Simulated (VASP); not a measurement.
Computed with TPSS meta-GGA, VASP's PBE PAW potentials (set 64) (plane waves; VASP 6.6.1).

VASP ran on this input.

### POSCAR
```
Al
2.7750660
  0.0000000000   0.7071067848   0.7071067848
  0.7071067848   0.0000000000   0.7071067848
  0.7071067848   0.7071067848   0.0000000000
Al
1
Cartesian
  0.0000000000   0.0000000000   0.0000000000
```

**KPOINTS**
```
kpoints
0
Gamma
  16 16 16
0 0 0
```

### INCAR
```
ALGO = Normal
EDIFF = 1E-7
ENCUT = 520
ISIF = 2
ISMEAR = 1
LASPH = T
LCHARG = F
LMIXTAU = T
LREAL = F
LWAVE = F
METAGGA = TPSS
NELM = 100
PREC = Accurate
SIGMA = 0.1
SYSTEM = Al
```

POTCAR, in this order: Al (PBE.64 set). Program: vasp_std.

The run wrote:

**OSZICAR**
```
       N       E                     dE             d eps       ncg     rms          rms(c)
DAV:   1     0.140685130175E+02    0.14069E+02   -0.13150E+03  1535   0.643E+02
DAV:   2     0.484071936138E+01   -0.92278E+01   -0.88262E+01  2780   0.138E+02
DAV:   3     0.457675729609E+01   -0.26396E+00   -0.23689E+00  2710   0.242E+01
DAV:   4     0.456521590084E+01   -0.11541E-01   -0.73482E-02  2850   0.402E+00
DAV:   5     0.456481614815E+01   -0.39975E-03   -0.39975E-03  2770   0.673E-01    0.213E+00
DAV:   6    -0.792746451912E+01   -0.12492E+02   -0.20950E+01  1450   0.529E+01    0.194E+00
DAV:   7    -0.791663155461E+01    0.10833E-01   -0.33917E-02  2190   0.236E+00    0.278E+00
DAV:   8    -0.792900935683E+01   -0.12378E-01   -0.99329E-03  1655   0.176E+00    0.354E+00
DAV:   9    -0.792894627101E+01    0.63086E-04   -0.11550E-01  1515   0.428E+00    0.271E+01
DAV:  10    -0.781972510962E+01    0.10922E+00   -0.21650E-02  1655   0.212E+00    0.296E+01
DAV:  11    -0.779609635510E+01    0.23629E-01   -0.10210E-01  1470   0.422E+00    0.395E+01
DAV:  12    -0.791613986346E+01   -0.12004E+00   -0.13906E-01  1505   0.457E+00    0.167E+01
DAV:  13    -0.784854220889E+01    0.67598E-01   -0.14958E-01  1450   0.697E+00    0.146E+00
DAV:  14    -0.783654010420E+01    0.12002E-01   -0.12375E-01  1450   0.611E+00    0.674E+00
DAV:  15    -0.787092408297E+01   -0.34384E-01   -0.58829E-02  1450   0.415E+00    0.659E+00
DAV:  16    -0.788898025887E+01   -0.18056E-01   -0.41062E-02  1470   0.358E+00    0.232E+00
DAV:  17    -0.790307413211E+01   -0.14094E-01   -0.96740E-03  1490   0.169E+00    0.841E-01
DAV:  18    -0.790335247468E+01   -0.27834E-03   -0.10917E-03  1590   0.524E-01    0.639E-02
DAV:  19    -0.790490560425E+01   -0.15531E-02   -0.35720E-04  1505   0.325E-01    0.311E-02
DAV:  20    -0.790495169095E+01   -0.46087E-04   -0.25482E-05  1745   0.870E-02    0.957E-03
DAV:  21    -0.790497344474E+01   -0.21754E-04   -0.63909E-06  1525   0.466E-02    0.919E-03
DAV:  22    -0.790497675706E+01   -0.33123E-05   -0.57706E-07  1715   0.137E-02    0.379E-03
DAV:  23    -0.790497689041E+01   -0.13336E-06   -0.19343E-08   990   0.209E-03    0.569E-04
DAV:  24    -0.790497687512E+01    0.15289E-07   -0.40155E-09   820   0.899E-04
   1 F= -.79049769E+01 E0= -.79050406E+01  d E =0.191026E-03
```

**OUTCAR**
```
------------------------ aborting loop because EDIFF is reached ----------------------------------------
  FORCE on cell =-STRESS in cart. coord.  units (eV):
  Direction    XX          YY          ZZ          XY          YZ          ZX
  --------------------------------------------------------------------------------------
  Total        0.6119496      0.6119496      0.6119496     -0.0000000      0.0000000     -0.0000000
  in kB       64.8815623     64.8815623     64.8815623     -0.0000000      0.0000000     -0.0000000
  external PRESSURE =      64.8815623 kB  Pullay stress =       0.0000000 kB
  volume of cell :       15.11
      direct lattice vectors                 reciprocal lattice vectors
     0.000000000  1.962267997  1.962267997    -0.254807193  0.254807193  0.254807193
     1.962267997  0.000000000  1.962267997     0.254807193 -0.254807193  0.254807193
     1.962267997  1.962267997  0.000000000     0.254807193  0.254807193 -0.254807193
 POSITION                                       TOTAL-FORCE (eV/Angst)
 -----------------------------------------------------------------------------------
      0.00000      0.00000      0.00000        -0.000000      0.000000     -0.000000
 -----------------------------------------------------------------------------------
    total drift:                                0.000000      0.000000     -0.000000
  FREE ENERGIE OF THE ION-ELECTRON SYSTEM (eV)
  ---------------------------------------------------
  free  energy   TOTEN  =        -7.9049768751 eV

  energy  without entropy=       -7.9051679015  energy(sigma->0) =       -7.90504055
```
(Selected blocks of OUTCAR.)

### OUTCAR
```
 val. band max:        8.9519348671   @ k =  -0.3125   0.4375   0.1250

 cond. band min:       9.0750358795   @ k =   0.5000   0.2500   0.1250


 Fermi energy:         8.9667665242

 k-point     1 :       0.0000    0.0000    0.0000
  band No.  band energies     occupation
      1      -2.8265      2.00000
      2      22.0477      0.00000
      3      22.0477      0.00000
      4      22.0477      0.00000
      5      24.3925      0.00000

 k-point     2 :       0.0625    0.0000    0.0000
  band No.  band energies     occupation
      1      -2.7138      2.00000
      2      20.3149      0.00000
      3      21.7700      0.00000
      4      21.7700      0.00000
      5      24.7850      0.00000

 k-point     3 :       0.1250    0.0000    0.0000
  band No.  band energies     occupation
      1      -2.3762      2.00000
      2      17.6938      0.00000
      3      21.2686      0.00000
      4      21.2686      0.00000
      5      24.6422      0.00000

 k-point     4 :       0.1875    0.0000    0.0000
  band No.  band energies     occupation
      1      -1.8155      2.00000
      2      15.0746      0.00000
      3      20.8282      0.00000
      4      20.8282      0.00000
      5      24.3673      0.00000

 k-point     5 :       0.2500    0.0000    0.0000
  band No.  band energies     occupation
      1      -1.0346      2.00000
      2      12.5711      0.00000
      3      20.5282      0.00000
      4      20.5282      0.00000
      5      24.1481      0.00000

 k-point     6 :       0.3125    0.0000    0.0000
  band No.  band energies     occupation
      1      -0.0377      2.00000
      2      10.2202     -0.00000
      3      20.3913      0.00000
      4      20.3913      0.00000
      5      23.5095      0.00000

 k-point     7 :       0.3750    0.0000    0.0000
  band No.  band energies     occupation
      1       1.1700      2.00000
      2       8.0402      2.00000
      3      20.4216      0.00000
...
```

The crystal is Al in the fcc structure, a metal: the "val. band max" and "cond. band min" above are only the levels on the k-mesh next to the Fermi energy, and the space between them is no band gap. This cell is one point of a volume scan, at 0.94 of the reference volume.
